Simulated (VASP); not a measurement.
# Driving VASP from ASE on LaC2, part 2 of 3

Do ASE scripts that read LaC2 from different structure formats give one answer, and do several routes find one equilibrium volume? All runs use PBEsol. Left out of this account: at least 1 further run (fields: a reference on another mesh). The start is a cell from a database of measured crystal structures.

VASP 6.6.1; PBEsol; plane waves and PAW (La, C).

So far. Step 2 (A single point (PBEsol, through ASE)): The pressure is -1.02 GPa and the largest force 1.447 eV/Å, so the cell is not at a minimum at these settings. Step 3 (Total energy, forces and stress (PBEsol, through ASE)): The energy lies -5.06 meV an atom from the first script, since this cell and mesh sample the zone at other points.

## 4. Full relaxation (PBEsol, through ASE)

System of this step: LaC2. Symmetry: I4/mmm, No. 139, tetragonal system. The conventional cell has a = 3.934 Å, b = 3.934 Å, c = 6.572 Å, α = 90.00°, β = 90.00°, γ = 90.00°. Nearest to La lie 10 C at 2.65 to 2.85 Å. C has 1 C at 1.27 Å and 5 La at 2.65 to 2.85 Å nearest. Farther neighbours are not listed.

The start need not lie at this functional's minimum. ISIF = 3 frees volume, shape and positions, and EDIFFG sets the threshold on forces and stress at which the search stops.

Input file run.py:

```python
import numpy as np
from ase.calculators.vasp import Vasp
from ase import Atoms

atoms = Atoms(['La', 'C', 'C'],
              cell=[[-1.967, 1.967, 3.286], [1.967, -1.967, 3.286], [1.967, 1.967, -3.286]],
              scaled_positions=[[0.0, 0.0, 0.0], [0.403, 0.403, 0.0], [0.597, 0.597, 0.0]],
              pbc=True)

calc = Vasp(
    xc='pbesol',
    pp='PBE',
    prec='Accurate',
    encut=520,
    ediff=1e-06,
    nelm=100,
    ismear=-1,
    sigma=0.05,
    lreal=False,
    algo='Normal',
    nbands=15,
    lasph=True,
    lorbit=11,
    lwave=False,
    lcharg=False,
    kpar=4,
    ibrion=2,
    nsw=60,
    isif=3,
    ediffg=-0.01,
    pp_version='64',
    setups={'La': '', 'C': ''},
    kpts=(11, 11, 11),
    gamma=True,
    txt='vasp.out',
)
atoms.calc = calc

print("energy (eV):", round(atoms.get_potential_energy(), 6))
print("Fermi level (eV):", round(calc.get_fermi_level(), 4))
print("forces (eV/A):")
print(np.round(atoms.get_forces(), 4))
print("stress (GPa, Voigt, tension positive):", np.round(atoms.get_stress() * 160.21766, 3))
print("cell (A, degrees):", np.round(atoms.cell.cellpar(), 4))
print("volume (A^3):", round(atoms.get_volume(), 4))
print("positions:")
print(np.round(atoms.get_scaled_positions(), 5))
```

The projector-augmented-wave data sets are La and C (PBE family, release 64).

Run with:

```bash
$ export ASE_VASP_COMMAND="mpirun -np 4 vasp_std"
$ python run.py
```

The log of the run:

```text
energy (eV): -25.027347
Fermi level (eV): 7.4505
forces (eV/A):
[[ 0.      0.      0.    ]
 [ 0.      0.      0.0009]
 [-0.     -0.     -0.0009]]
stress (GPa, Voigt, tension positive): [ 0.035  0.035  0.036  0.    -0.    -0.   ]
cell (A, degrees): [  4.2688   4.2688   4.2688 125.7775 125.7775  80.2542]
volume (A^3): 49.4104
positions:
[[0.     0.     0.    ]
 [0.4007 0.4007 0.    ]
 [0.5993 0.5993 0.    ]]
```

The job ended after 3.3 min (4 MPI ranks of AMD EPYC 7R43, shared host; peak memory 1 GiB).

The INCAR that ASE wrote:

```
ENCUT = 520.000000
SIGMA = 0.050000
EDIFF = 1.00e-06
EDIFFG = -1.00e-02
ALGO = Normal
GGA = PS
PREC = Accurate
IBRION = 2
ISIF = 3
ISMEAR = -1
KPAR = 4
LORBIT = 11
NBANDS = 15
NELM = 100
NSW = 60
LASPH = .TRUE.
LCHARG = .FALSE.
LWAVE = .FALSE.
LREAL = .FALSE.
```

ASE turned this into the KPOINTS:

```
KPOINTS created by Atomic Simulation Environment
0
Gamma
11 11 11
0 0 0
```

vasp.out:

```text
[banner, memory and clock lines left out]
running    4 mpi-ranks, on    1 nodes
 distrk:  each k-point on    1 cores,    4 groups
 distr:  one band on    1 cores,    1 groups

 POSCAR found type information on POSCAR LaC
 POSCAR found :  2 types and       3 ions
 [... a notice as in an earlier step ...]

 LDA part: xc-table for (Slater+PW92), standard interpolation
 POSCAR, INCAR and KPOINTS ok, starting setup
 FFT: planning ... GRIDC
 FFT: planning ... GRID_SOFT
 FFT: planning ... GRID
 WAVECAR not read
 entering main loop
       N       E                     dE             d eps       ncg     rms          rms(c)
[... 14 cycles as in an earlier step ...]
   1 F= -.25002582E+02 E0= -.24998397E+02  d E =-.250026E+02
 curvature:   0.00 expect dE= 0.000E+00 dE for cont linesearch  0.000E+00
 trial: gam= 0.00000 g(F)=  0.202E+00 g(S)=  0.299E-01 ort = 0.000E+00 (trialstep = 0.100E+01)
 search vector abs. value=  0.232E+00
 bond charge predicted
       N       E                     dE             d eps       ncg     rms          rms(c)
DAV:   1    -0.247749932385E+02    0.22759E+00   -0.34952E+01  3780   0.580E+01    0.255E+00
DAV:   2    -0.246754478679E+02    0.99545E-01   -0.14694E+00  5930   0.142E+01    0.151E+00
DAV:   3    -0.246311135007E+02    0.44334E-01   -0.25827E-01  5184   0.369E+00    0.713E-01
DAV:   4    -0.246294292016E+02    0.16843E-02   -0.53598E-02  6549   0.205E+00    0.406E-01
DAV:   5    -0.246272436753E+02    0.21855E-02   -0.70869E-03  5301   0.667E-01    0.124E-01
DAV:   6    -0.246273191970E+02   -0.75522E-04   -0.34013E-03  6384   0.520E-01    0.666E-02
DAV:   7    -0.246272625784E+02    0.56619E-04   -0.28187E-04  6291   0.112E-01    0.232E-02
DAV:   8    -0.246272591890E+02    0.33894E-05   -0.98555E-05  6932   0.741E-02    0.690E-03
DAV:   9    -0.246272614069E+02   -0.22179E-05   -0.89023E-06  6041   0.212E-02    0.631E-03
DAV:  10    -0.246272612980E+02    0.10890E-06   -0.12863E-06  3938   0.122E-02
   2 F= -.24627261E+02 E0= -.24623496E+02  d E =0.375321E+00
[... from here on, the cycles between the ionic steps are left out ...]
   3 F= -.25019911E+02 E0= -.25015856E+02  d E =-.173291E-01
   4 F= -.25019988E+02 E0= -.25015922E+02  d E =-.174064E-01
   5 F= -.25028996E+02 E0= -.25025270E+02  d E =-.900783E-02
   6 F= -.25031033E+02 E0= -.25027204E+02  d E =-.110450E-01
   7 F= -.25031166E+02 E0= -.25027306E+02  d E =-.132547E-03
   8 F= -.25031170E+02 E0= -.25027315E+02  d E =-.137025E-03
   9 F= -.25031079E+02 E0= -.25027227E+02  d E =0.914551E-04
 trial-energy change:    0.000091  1 .order    0.000096   -0.000190    0.000382
 step:   0.1814(harm=  0.1755)  dis= 0.00015  next Energy=   -25.031203 (dE=-0.327E-04)
 bond charge predicted
       N       E                     dE             d eps       ncg     rms          rms(c)
DAV:   1    -0.250314003703E+02   -0.32119E-03   -0.88002E-03  5567   0.171E+00    0.656E-02
DAV:   2    -0.250312467014E+02    0.15367E-03   -0.40782E-04  6237   0.208E-01    0.324E-02
DAV:   3    -0.250312043076E+02    0.42394E-04   -0.11191E-04  6417   0.109E-01    0.105E-02
DAV:   4    -0.250312025115E+02    0.17961E-05   -0.13338E-05  6447   0.308E-02    0.382E-03
DAV:   5    -0.250312022630E+02    0.24852E-06   -0.19036E-06  4514   0.137E-02
  10 F= -.25031202E+02 E0= -.25027347E+02  d E =-.318580E-04
 curvature:  -0.15 expect dE=-0.894E-06 dE for cont linesearch -0.102E-10
 trial: gam= 0.04900 g(F)=  0.787E-07 g(S)=  0.573E-05 ort = 0.204E-06 (trialstep = 0.459E+00)
 search vector abs. value=  0.734E-05
 reached required accuracy - stopping structural energy minimisation
```

From OUTCAR (step 4):

```text
The static configuration has the point symmetry D_4h.

 Found    126 irreducible k-points:

   NELECT =      19.0000    total number of electrons

 E-fermi :   7.4505

 k-point     1 :       0.0000    0.0000    0.0000
  band No.  band energies     occupation
    ...
      7       2.6066      2.00000
      8       4.3040      2.00000
      9       4.3040      2.00000
     10       7.3050      1.89664
     11       7.3050      1.89664
     12       7.9721      0.00006
     13       9.5576      0.00000
     14      10.2557      0.00000
     15      10.3165      0.00000

 k-point     2 :       0.0909    0.0000   -0.0000
  band No.  band energies     occupation
    ...
      7       3.0898      2.00000
      8       4.1481      2.00000
      9       4.1528      2.00000
     10       7.3356      1.81746
     11       7.4226      1.27201
     12       8.1029      0.00000
     13       9.6708      0.00000
     14      10.2579      0.00000
     15      10.2703      0.00000

  Total       -0.0107541     -0.0107541     -0.0111752      0.0000000     -0.0000000      0.0000000
  in kB       -0.3487122     -0.3487122     -0.3623678      0.0000000     -0.0000000      0.0000000
  external PRESSURE =      -0.3532641 kB  Pullay stress =       0.0000000 kB

  energy-cutoff  :      520.00
  volume of cell :       49.41
      direct lattice vectors                 reciprocal lattice vectors
    -1.945378484  1.945378484  3.263999072     0.000000000  0.257019395  0.153186318
     1.945378484 -1.945378484  3.263999072     0.257019395  0.000000000  0.153186318
     1.945378484  1.945378484 -3.263999072     0.257019395  0.257019395  0.000000000

 POSITION                                       TOTAL-FORCE (eV/Angst)
 -----------------------------------------------------------------------------------
      0.00000      0.00000      0.00000         0.000000      0.000000      0.000000
      0.00000      0.00000      2.61577         0.000000      0.000000      0.000903
      0.00000      0.00000      3.91223        -0.000000     -0.000000     -0.000903
 -----------------------------------------------------------------------------------
    total drift:                               -0.000000     -0.000000      0.000000

  FREE ENERGIE OF THE ION-ELECTRON SYSTEM (eV)
  ---------------------------------------------------
  free  energy   TOTEN  =       -25.0312022630 eV

  energy  without entropy=      -25.0234923148  energy(sigma->0) =      -25.02734729

 reached required accuracy - stopping structural energy minimisation

 total charge
# of ion       s       p       d       f       tot
--------------------------------------------------
    1        2.026   5.670   0.671   0.164   8.531
    2        0.916   1.567   0.000   0.000   2.483
    3        0.916   1.567   0.000   0.000   2.483
--------------------------------------------------
tot          3.859   8.804   0.671   0.164  13.498

[... 7 parts as in an earlier step ...]

[... 5 further parts left out ...]
```

CONTCAR:

```
La C
   1.00000000000000
    -1.9453784835307517    1.9453784835307517    3.2639990718370799
     1.9453784835307517   -1.9453784835307517    3.2639990718370799
     1.9453784835307517    1.9453784835307517   -3.2639990718370799
  La              C
     1     2
Direct
     0.0000000000000000    0.0000000000000000    0.0000000000000000
     0.4006994816746208    0.4006994816746208    0.0000000000000000
     0.5993005183253791    0.5993005183253791    0.0000000000000000
```

The run keeps the 16 symmetry operations of its start, so it cannot find a distortion of lower symmetry.

Step by step:

```csv
step,energy less that of the first step (eV),largest force (eV/Å),pressure (GPa),volume (Å³)
1,0.0000,1.4465,-1.02,50.86
2,0.3753,5.1782,-8.40,50.05
3,-0.0173,0.1419,-2.80,50.73
4,-0.0174,0.0572,-2.70,50.74
5,-0.0264,0.0359,1.13,48.92
6,-0.0285,0.0377,-0.07,49.45
7,-0.0286,0.0639,0.07,49.41
8,-0.0286,0.0464,0.04,49.41
9,-0.0285,0.0931,-0.17,49.41
10,-0.0286,0.0009,-0.04,49.41
```

```csv
"conventional cell, symmetrised",before,after,change
a (Å),3.934,3.891,-1.1 %
b (Å),3.934,3.891,-1.1 %
c (Å),6.572,6.528,-0.7 %
volume (Å³/atom),16.95,16.47,-2.8 %
```

The atoms that moved most (Å, as changes of fractional coordinates times the final cell):

```csv
atom,dx,dy,dz,length
C2,0.000,0.000,-0.015,0.015
C3,0.000,0.000,0.015,0.015
```

Final coordinates:

```
La C
1.0
    -1.94538    1.94538    3.26400
     1.94538   -1.94538    3.26400
     1.94538    1.94538   -3.26400
La C
1 2
Direct
  0.00000 0.00000 0.00000
  0.40070 0.40070 0.00000
  0.59930 0.59930 0.00000
```

Numbers from this step:

* electrons: 19
* bands: 15
* irreducible k-points: 126
* free energy (TOTEN): -25.03 eV
* energy at zero smearing: -25.03 eV
* Fermi energy: 7.450 eV
* pressure: -0.03533 GPa
* SCF cycles over all ionic steps: 72

It ends with a largest force of 0.001 eV/Å and a pressure of -0.04 GPa.

## 5. Energy against volume, from ASE (PBEsol)

An ASE loop scales the volume at fixed shape and fractional positions and fits the energies, which gives the bulk modulus of a clamped cell from energies alone.

Input file run.py:

```python
import numpy as np
from ase.calculators.vasp import Vasp
from ase.io import read
from ase.eos import EquationOfState
from ase.units import GPa

atoms = read('structure.vasp')

calc = Vasp(
    xc='pbesol',
    pp='PBE',
    prec='Accurate',
    encut=520,
    ediff=1e-06,
    nelm=100,
    ismear=-1,
    sigma=0.05,
    lreal=False,
    algo='Normal',
    nbands=15,
    lasph=True,
    lorbit=11,
    lwave=False,
    lcharg=False,
    kpar=4,
    isif=2,
    pp_version='64',
    setups={'La': '', 'C': ''},
    kpts=(11, 11, 11),
    gamma=True,
    txt='vasp.out',
)
atoms.calc = calc

cell, volumes, energies = atoms.get_cell(), [], []
for x in [0.94, 0.96, 0.98, 1.0, 1.02, 1.04, 1.06]:
    atoms.set_cell(cell * x ** (1 / 3), scale_atoms=True)
    volumes.append(atoms.get_volume())
    energies.append(atoms.get_potential_energy())
    print(f"{x:.2f}  V = {volumes[-1]:.4f} A^3  E = {energies[-1]:.6f} eV")
v0, e0, b0 = EquationOfState(volumes, energies, eos="birchmurnaghan").fit()
print(f"V0 = {v0:.4f} A^3  E0 = {e0:.6f} eV  B0 = {b0 / GPa:.2f} GPa")
```

Input file structure.vasp:

```
LaC2
1.0
   -1.9670000000      1.9670000000      3.2860000000
    1.9670000000     -1.9670000000      3.2860000000
    1.9670000000      1.9670000000     -3.2860000000
La C
1 2
Direct
    0.0000000000      0.0000000000      0.0000000000
    0.4030000000      0.4030000000      0.0000000000
    0.5970000000      0.5970000000      0.0000000000
```

The log of the run:

```text
0.94  V = 47.8040 A^3  E = -24.939515 eV
0.96  V = 48.8211 A^3  E = -24.977687 eV
0.98  V = 49.8382 A^3  E = -24.996694 eV
1.00  V = 50.8553 A^3  E = -24.998397 eV
1.02  V = 51.8724 A^3  E = -24.984489 eV
1.04  V = 52.8895 A^3  E = -24.956493 eV
1.06  V = 53.9066 A^3  E = -24.915776 eV
V0 = 50.4485 A^3  E0 = -24.999677 eV  B0 = 126.94 GPa
```

Wall time 4.6 min (4 MPI ranks); peak memory 1.1 GiB.

The INCAR that ASE wrote:

```
ENCUT = 520.000000
SIGMA = 0.050000
EDIFF = 1.00e-06
ALGO = Normal
GGA = PS
PREC = Accurate
ISIF = 2
ISMEAR = -1
KPAR = 4
LORBIT = 11
NBANDS = 15
NELM = 100
LASPH = .TRUE.
LCHARG = .FALSE.
LWAVE = .FALSE.
LREAL = .FALSE.
```

ASE turned this into the KPOINTS:

```
KPOINTS created by Atomic Simulation Environment
0
Gamma
11 11 11
0 0 0
```

vasp.out (the last of its runs):

```text
[banner, memory and clock lines left out]
running    4 mpi-ranks, on    1 nodes
 distrk:  each k-point on    1 cores,    4 groups
 distr:  one band on    1 cores,    1 groups

 POSCAR found type information on POSCAR LaC
 POSCAR found :  2 types and       3 ions
 [... a notice as in an earlier step ...]

 LDA part: xc-table for (Slater+PW92), standard interpolation
 POSCAR, INCAR and KPOINTS ok, starting setup
 FFT: planning ... GRIDC
 FFT: planning ... GRID_SOFT
 FFT: planning ... GRID
 WAVECAR not read
 WARNING: random wavefunctions but no delay for mixing, default for NELMDL
 entering main loop
       N       E                     dE             d eps       ncg     rms          rms(c)
DAV:   1     0.159507488323E+03    0.15951E+03   -0.70942E+03  3804   0.166E+03
DAV:   2    -0.737336306148E+00   -0.16024E+03   -0.15417E+03  5281   0.250E+02
DAV:   3    -0.261546980836E+02   -0.25417E+02   -0.24428E+02  6406   0.125E+02
DAV:   4    -0.272969543931E+02   -0.11423E+01   -0.11389E+01  5888   0.275E+01
DAV:   5    -0.273679478136E+02   -0.70993E-01   -0.70928E-01  6086   0.594E+00    0.784E+00
DAV:   6    -0.249843677362E+02    0.23836E+01   -0.97391E+00  5910   0.178E+01    0.357E+00
DAV:   7    -0.249351511819E+02    0.49217E-01   -0.10300E+00  5947   0.645E+00    0.197E+00
DAV:   8    -0.249238945169E+02    0.11257E-01   -0.21286E-01  6699   0.443E+00    0.450E-01
DAV:   9    -0.249197133883E+02    0.41811E-02   -0.33695E-02  6551   0.140E+00    0.167E-01
DAV:  10    -0.249201363431E+02   -0.42295E-03   -0.39214E-03  6044   0.611E-01    0.640E-02
DAV:  11    -0.249202747369E+02   -0.13839E-03   -0.38912E-04  6411   0.152E-01    0.382E-02
DAV:  12    -0.249203300824E+02   -0.55345E-04   -0.23023E-04  5969   0.109E-01    0.118E-02
DAV:  13    -0.249203336655E+02   -0.35831E-05   -0.30723E-05  6411   0.443E-02    0.704E-03
DAV:  14    -0.249203342984E+02   -0.63293E-06   -0.92190E-06  5845   0.213E-02
   1 F= -.24920334E+02 E0= -.24915776E+02  d E =-.911687E-02
```

From OUTCAR (step 5):

```text
   ENCUT  =  520.0 eV  38.22 Ry    6.18 a.u.   8.16  8.16  8.16*2*pi/ulx,y,z

   NELECT =      19.0000    total number of electrons

 E-fermi :   6.7748

 k-point     1 :       0.0000    0.0000    0.0000
  band No.  band energies     occupation
    ...
      7       2.0351      2.00000
      8       3.5268      2.00000
      9       3.5268      2.00000
     10       6.6874      1.70312
     11       6.6874      1.70311
     12       7.2090      0.00034
     13       8.4986      0.00000
     14       9.0385      0.00000
     15       9.0939      0.00000

  Total       -2.1746494     -2.1746494     -3.0851252      0.0000000      0.0000000      0.0000000
  in kB      -64.6335038    -64.6335038    -91.6940685      0.0000000      0.0000000      0.0000000
  external PRESSURE =     -73.6536920 kB  Pullay stress =       0.0000000 kB

 POSITION                                       TOTAL-FORCE (eV/Angst)
 -----------------------------------------------------------------------------------
      0.00000      0.00000      0.00000        -0.000000     -0.000000      0.000000
      0.00000      0.00000      2.70046        -0.000000     -0.000000     -0.036325
      0.00000      0.00000      4.00043         0.000000      0.000000      0.036325
 -----------------------------------------------------------------------------------
    total drift:                                0.000000     -0.000000      0.000000

  FREE ENERGIE OF THE ION-ELECTRON SYSTEM (eV)
  ---------------------------------------------------
  free  energy   TOTEN  =       -24.9203342984 eV

  energy  without entropy=      -24.9112174321  energy(sigma->0) =      -24.91577587

[... 2 parts as in an earlier step ...]

[... 14 further parts left out ...]
```

This step gave:

```
bulk modulus                  : 126.9 GPa
equilibrium volume of the fit : 16.82 Å³/atom
```

The fit over cells of fixed shape and fractional positions puts the volume +2.10 % from the relaxed one.

(Part 2 of 3 ends here.)

[Lines on the potential files, build, host, timing and source positions are cut from VASP's logs without a mark.]

[Logs are printed without paths, hosts, clocks, repeated set-up lines and the standing remarks that a program may print on its own settings, such as how far it seeks lower states.]

[Hosts, paths, dates, database ids (printed as entryN), source tags and the programs' standing remarks are cut or masked in the printed files.]

[A measured line is paired with the nearest computed mode of its activity, which favours agreement.]

[In band tables of VASP the shares of atoms and orbitals are scaled to a sum of 1 inside the atoms' spheres.]
